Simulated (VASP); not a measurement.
Data:

```yaml
crystal:
  lattice:
    - [1.82424, -3.15968, 0.00000]
    - [1.82424, 3.15968, 0.00000]
    - [0.00000, 0.00000, 6.55704]
  atoms:
    - { symbol: Hf, position: [0.00000, 0.00000, 0.00000] }
    - { symbol: S, position: [0.33333, 0.66667, 0.21993] }
    - { symbol: S, position: [0.66667, 0.33333, 0.78007] }
```

All values below come from PBE GGA, VASP's PBE PAW potentials (set 64) (plane waves; VASP). Numerical set-up: 480 eV cut-off, 10×10×6 Γ-centred mesh, Gaussian smearing of 0.050 eV, potentials Hf_pv S.

Without a dispersion term in the relaxation, distances and binding between the weakly bound layers, chains or molecules are unreliable, and so is what depends on them.

Each row applies one change to this cell, which was relaxed at other settings and keeps the small stress of the first row; at a fixed cut-off the stress holds a Pulay part, so it need not integrate to ΔE exactly. Stress is in GPa, positive when the cell is compressed.

```json
[
 {"change": "none", "ΔE (meV/atom)": "0.0", "σxx": "-0.20", "σyy": "-0.20", "σzz": "0.07", "largest shear component, with its sign (GPa)": "0.00"},
 {"change": "isotropic strain of +0.5 % with the ions relaxed", "ΔE (meV/atom)": "0.7", "σxx": "-0.91", "σyy": "-0.91", "σzz": "0.04", "largest shear component, with its sign (GPa)": "0.00"},
 {"change": "isotropic strain of -0.5 % with the ions relaxed", "ΔE (meV/atom)": "0.5", "σxx": "0.55", "σyy": "0.55", "σzz": "0.11", "largest shear component, with its sign (GPa)": "0.00"},
 {"change": "isotropic strain of +1.0 % with the ions relaxed", "ΔE (meV/atom)": "2.5", "σxx": "-1.58", "σyy": "-1.58", "σzz": "0.01", "largest shear component, with its sign (GPa)": "0.00"},
 {"change": "isotropic strain of -1.0 % with the ions relaxed", "ΔE (meV/atom)": "2.2", "σxx": "1.33", "σyy": "1.33", "σzz": "0.15", "largest shear component, with its sign (GPa)": "0.00"},
 {"change": "isotropic strain of +1.5 % with the ions relaxed", "ΔE (meV/atom)": "5.4", "σxx": "-2.22", "σyy": "-2.22", "σzz": "-0.02", "largest shear component, with its sign (GPa)": "0.00"},
 {"change": "isotropic strain of -1.5 % with the ions relaxed", "ΔE (meV/atom)": "5.2", "σxx": "2.17", "σyy": "2.17", "σzz": "0.21", "largest shear component, with its sign (GPa)": "0.00"},
 {"change": "isotropic strain of +2.0 % with the ions relaxed", "ΔE (meV/atom)": "9.4", "σxx": "-2.80", "σyy": "-2.80", "σzz": "0.01", "largest shear component, with its sign (GPa)": "0.00"},
 {"change": "isotropic strain of -2.0 % with the ions relaxed", "ΔE (meV/atom)": "9.5", "σxx": "3.04", "σyy": "3.04", "σzz": "0.27", "largest shear component, with its sign (GPa)": "0.00"},
 {"change": "isotropic strain of +2.5 % with the ions relaxed", "ΔE (meV/atom)": "14.4", "σxx": "-3.37", "σyy": "-3.37", "σzz": "-0.01", "largest shear component, with its sign (GPa)": "0.00"},
 {"change": "isotropic strain of -2.5 % with the ions relaxed", "ΔE (meV/atom)": "15.1", "σxx": "3.96", "σyy": "3.96", "σzz": "0.34", "largest shear component, with its sign (GPa)": "0.00"},
 {"change": "isotropic strain of +3.0 % with the ions relaxed", "ΔE (meV/atom)": "20.3", "σxx": "-3.92", "σyy": "-3.92", "σzz": "-0.04", "largest shear component, with its sign (GPa)": "0.00"},
 {"change": "isotropic strain of -3.0 % with the ions relaxed", "ΔE (meV/atom)": "22.1", "σxx": "4.93", "σyy": "4.93", "σzz": "0.42", "largest shear component, with its sign (GPa)": "0.00"}
]
```

Failed runs are left out, and for metals the shear rows, which the mesh's noise covers.

The compound is HfS2 in the 1T layered structure.
